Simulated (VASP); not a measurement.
OSZICAR of a VASP run on CeO$_{2}$:

File OSZICAR:
```
       N       E                     dE             d eps       ncg     rms          rms(c)
DAV:   1    -0.160743475805E+03   -0.16074E+03   -0.15386E-05   916   0.232E-02    0.314E-03
DAV:   2    -0.160743476226E+03   -0.42172E-06   -0.16592E-06   490   0.114E-02    0.365E-03
DAV:   3    -0.160743475826E+03    0.40039E-06   -0.34986E-07   346   0.710E-03    0.275E-03
DAV:   4    -0.160743473829E+03    0.19973E-05   -0.53990E-07   345   0.748E-03    0.257E-03
DAV:   5    -0.160743476805E+03   -0.29764E-05   -0.61621E-07   377   0.773E-03    0.212E-03
DAV:   6    -0.160743474112E+03    0.26930E-05   -0.28035E-07   337   0.481E-03    0.230E-03
DAV:   7    -0.160743469939E+03    0.41735E-05   -0.32032E-07   337   0.624E-03    0.200E-03
DAV:   8    -0.160743475047E+03   -0.51080E-05   -0.24486E-07   337   0.506E-03    0.222E-03
DAV:   9    -0.160743476003E+03   -0.95675E-06   -0.51015E-07   353   0.684E-03
   1 F= -.16074348E+03 E0= -.16074348E+03  d E =-.100628E-17
```

Q: Which electronic solver shows in the log?

A: It is blocked Davidson (ALGO = Normal, or the opening steps of other solvers). The INCAR had ALGO = Normal.

Q: How was spin treated?

A: Without spin polarisation: there is no mag entry.

Q: Can the final energy be trusted as converged?

A: Self-consistency was reached. It stopped with EDIFF = 1E-6, NELM = 100 (r2SCAN meta-GGA, plane waves, VASP's PBE PAW potentials (set 64)). This is a static run with the atoms held fixed, so the energy is converged for this geometry only.

The cell is a thin slab with vacuum, built from CeO2 (fluorite): (111) face. The run is not spin-polarised, so no magnetic state was tried.
